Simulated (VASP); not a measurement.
Method: vdW-DF2, VASP's PBE PAW potentials (set 64) (plane waves; VASP).

The input files of a VASP run:

**INCAR**
```
# general
SYSTEM   = WS2
PREC     = Accurate
ENCUT    = 520
LREAL    = .FALSE.
LASPH    = .TRUE.   # aspherical one-centre terms

# electronic loop
EDIFF    = 1E-6
NELM     = 100
ALGO     = Normal   # blocked Davidson
LMAXMIX  = 6   # l cut-off of mixed one-centre charges

# smearing
ISMEAR   = 0   # Gaussian
SIGMA    = 0.05

# functional
GGA      = ML
LUSE_VDW = .TRUE.
AGGAC    = 0.0
ZAB_VDW  = -1.8867

# ions
IBRION   = 2   # conjugate gradients
NSW      = 60   # most ionic steps
ISIF     = 3   # ions, shape and volume
EDIFFG   = -0.02   # ionic stop

# output
LWAVE    = .FALSE.
LCHARG   = .FALSE.
```

POSCAR:
```
WS2
1.0
  1.6413056448  -2.8428247430   0.0000000000
  1.6413056448   2.8428247430   0.0000000000
  0.0000000000   0.0000000000  12.9228075319
W S
2 4
Direct
  0.3333330000   0.6666670000   0.2500000000
  0.6666670000   0.3333330000   0.7500000000
  0.3333330000   0.6666670000   0.8730049382
  0.6666670000   0.3333330000   0.3730049382
  0.6666670000   0.3333330000   0.1269950618
  0.3333330000   0.6666670000   0.6269950618
```

KPOINTS:
```
Automatic mesh
0
Gamma
7 7 2
0 0 0
```

POTCAR, in this order: W_sv S (PBE.64 set). Program: vasp_std.

Output

OSZICAR:
```
       N       E                     dE             d eps       ncg     rms          rms(c)
DAV:   1     0.539111050810E+03    0.53911E+03   -0.28750E+04  1112   0.164E+03
DAV:   2     0.222157024279E+01   -0.53689E+03   -0.52632E+03  1172   0.435E+02
DAV:   3    -0.338722421969E+02   -0.36094E+02   -0.35850E+02  1296   0.101E+02
DAV:   4    -0.349014459341E+02   -0.10292E+01   -0.10268E+01  1209   0.168E+01
DAV:   5    -0.349297435148E+02   -0.28298E-01   -0.28288E-01  1296   0.301E+00    0.300E+01
DAV:   6    -0.313694016745E+02    0.35603E+01   -0.29461E+01  1200   0.274E+01    0.150E+01
DAV:   7    -0.309874869467E+02    0.38191E+00   -0.57181E+00  1239   0.117E+01    0.663E+00
DAV:   8    -0.309126702916E+02    0.74817E-01   -0.52748E-01  1310   0.429E+00    0.214E+00
DAV:   9    -0.309182163846E+02   -0.55461E-02   -0.83899E-02  1314   0.144E+00    0.973E-01
DAV:  10    -0.309179719374E+02    0.24445E-03   -0.39685E-02  1277   0.112E+00    0.305E-01
DAV:  11    -0.309171389846E+02    0.83295E-03   -0.81144E-03  1325   0.501E-01    0.813E-02
DAV:  12    -0.309170940110E+02    0.44974E-04   -0.40999E-04  1245   0.112E-01    0.346E-02
DAV:  13    -0.309171217423E+02   -0.27731E-04   -0.11518E-04  1366   0.643E-02    0.206E-02
DAV:  14    -0.309171202111E+02    0.15312E-05   -0.11103E-05  1186   0.175E-02    0.868E-03
DAV:  15    -0.309171201232E+02    0.87899E-07   -0.15491E-06   797   0.787E-03
   1 F= -.30917120E+02 E0= -.30917120E+02  d E =-.309171E+02
```

### OUTCAR
```
------------------------ aborting loop because EDIFF is reached ----------------------------------------
  FORCE on cell =-STRESS in cart. coord.  units (eV):
  Direction    XX          YY          ZZ          XY          YZ          ZX
  --------------------------------------------------------------------------------------
  Total       -0.0179167     -0.0179167     -0.0170387     -0.0000000     -0.0000000     -0.0000000
  in kB       -0.2380357     -0.2380357     -0.2263715     -0.0000000     -0.0000000     -0.0000000
  external PRESSURE =      -0.2341476 kB  Pullay stress =       0.0000000 kB
  volume of cell :      120.59
      direct lattice vectors                 reciprocal lattice vectors
     1.641305645 -2.842824743  0.000000000     0.304635521 -0.175881401  0.000000000
     1.641305645  2.842824743  0.000000000     0.304635521  0.175881401  0.000000000
     0.000000000  0.000000000 12.922807532     0.000000000  0.000000000  0.077382565
 POSITION                                       TOTAL-FORCE (eV/Angst)
 -----------------------------------------------------------------------------------
      1.64131      0.94761      3.23070         0.000000     -0.000000      0.000000
      1.64131     -0.94761      9.69211        -0.000000      0.000000      0.000000
      1.64131      0.94761     11.28167         0.000000      0.000000     -0.002247
      1.64131     -0.94761      4.82027         0.000000     -0.000000     -0.002247
      1.64131     -0.94761      1.64113         0.000000      0.000000      0.002247
      1.64131      0.94761      8.10254        -0.000000      0.000000      0.002247
 -----------------------------------------------------------------------------------
    total drift:                                0.000195      0.001228     -0.000035
  FREE ENERGIE OF THE ION-ELECTRON SYSTEM (eV)
  ---------------------------------------------------
  free  energy   TOTEN  =       -30.9171201232 eV

  energy  without entropy=      -30.9171201232  energy(sigma->0) =      -30.91712012

 reached required accuracy - stopping structural energy minimisation
```
(Selected blocks of OUTCAR.)

OUTCAR:
```
 val. band max:        5.9612347635   @ k =   0.0000   0.0000   0.0000

 cond. band min:       7.0873673994   @ k =   0.1429   0.1429   0.0000


 Fermi energy:         6.2893972963

 k-point     1 :       0.0000    0.0000    0.0000
  band No.  band energies     occupation
      1     -68.7768      2.00000
      2     -68.7767      2.00000
      3     -32.9624      2.00000
      4     -32.9624      2.00000
      5     -32.9007      2.00000
      6     -32.9007      2.00000
      7     -32.9007      2.00000
      8     -32.9007      2.00000
      9      -8.9057      2.00000
     10      -8.7621      2.00000
     11      -7.5750      2.00000
     12      -7.3187      2.00000
     13      -0.8005      2.00000
     14      -0.0421      2.00000
     15       2.6758      2.00000
     16       2.6758      2.00000
     17       2.6797      2.00000
     18       2.6863      2.00000
     19       2.6863      2.00000
     20       3.7363      2.00000
     21       3.7363      2.00000
     22       3.7700      2.00000
     23       3.7701      2.00000
     24       4.4259      2.00000
     25       5.1557      2.00000
     26       5.9612      2.00000
     27       8.0269      0.00000
     28       8.0288      0.00000
     29       8.0361      0.00000
     30       8.0402      0.00000
     31       8.0449      0.00000

 k-point     2 :       0.1429    0.0000    0.0000
  band No.  band energies     occupation
      1     -68.7749      2.00000
      2     -68.7749      2.00000
      3     -32.9549      2.00000
      4     -32.9548      2.00000
      5     -32.9442      2.00000
      6     -32.9442      2.00000
      7     -32.9110      2.00000
      8     -32.9110      2.00000
      9      -8.6307      2.00000
     10      -8.4897      2.00000
     11      -7.4610      2.00000
     12      -7.2275      2.00000
     13      -0.4500      2.00000
     14       0.2998      2.00000
     15       1.9813      2.00000
     16       2.0086      2.00000
     17       2.2156      2.00000
...
```

Unless said otherwise, spin-orbit coupling is left out, though it shifts the bands of the heavy elements here. The band edges are the extremes on the 7 × 7 × 2 mesh, which misses K and the exact bottom of the conduction valley between Γ and K, so the gap read from them is too wide.

The compound is WS2 in the 2H layered structure. It was relaxed first, which changed the volume by +14 %. The start is the result of an earlier pass.
